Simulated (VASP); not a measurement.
VASP runs on Pd (fcc) share one base input (PBE GGA, plane waves, VASP's PBE PAW potentials (set 64)) and change the settings named in each case.

INCAR:
```
NELM=100   # most electronic steps
PREC=Accurate
ISIF=2
ISMEAR=1
LASPH=.TRUE.   # aspherical one-centre terms
LWAVE=.FALSE.
LCHARG=.FALSE.
GGA=PE   # PBE
SIGMA=0.1   # width (eV)
LREAL=.FALSE.   # projection in real space or not
LMAXMIX=4   # l cut-off of mixed one-centre charges
SYSTEM=Pd
EDIFF=1E-6   # SCF stop (eV)
ENCUT=400
ALGO=Normal
```

File POSCAR:
```
Pd
1.0
  0.0000000000   1.9198850000   1.9338420000
  1.9153160000   0.0000000000   1.9338420000
  1.9153160000   1.9198850000   0.0000000000
Pd
1
Cartesian
  0.0000000000   0.0000000000   0.0000000000
```

### KPOINTS
```
Automatic
0
Gamma
 15 15 15
0 0 0
```

POTCAR, in this order: Pd (PBE.64 set). Program: vasp_std.

```json
[
 {"change": "base run", "E(σ→0) (eV/atom)": "-5.1763", "pressure (GPa)": "14.07", "−TS (eV)": "0.0008", "irreducible k-points": "512"},
 {"change": "KPOINTS 2×2×2 Monkhorst-Pack mesh", "E(σ→0) (eV/atom)": "-5.4248", "pressure (GPa)": "12.38", "−TS (eV)": "-0.0185", "irreducible k-points": "4"},
 {"change": "KPOINTS 5×5×5 Monkhorst-Pack mesh", "E(σ→0) (eV/atom)": "-4.9993", "pressure (GPa)": "17.26", "−TS (eV)": "-0.0043", "irreducible k-points": "27"},
 {"change": "KPOINTS 12×12×12 Monkhorst-Pack mesh", "E(σ→0) (eV/atom)": "-5.1714", "pressure (GPa)": "14.44", "−TS (eV)": "0.0002", "irreducible k-points": "864"},
 {"change": "KPOINTS 16×16×16 Monkhorst-Pack mesh", "E(σ→0) (eV/atom)": "-5.1698", "pressure (GPa)": "14.41", "−TS (eV)": "-0.0007", "irreducible k-points": "2048"}
]
```
  The base run's pressure lies -0.67 GPa from that at 800 eV (Pulay error).

Left out are runs that ran out of time, are held back, or changed the cell or the kind of run, fixed moments of cells without a moment, rows past the twelfth, gaps on odd meshes, pressures of charged cells and columns that move by less than the noise.

The compound is Pd in the fcc structure. The cell was not relaxed at this level, it is distorted from the ideal structure.
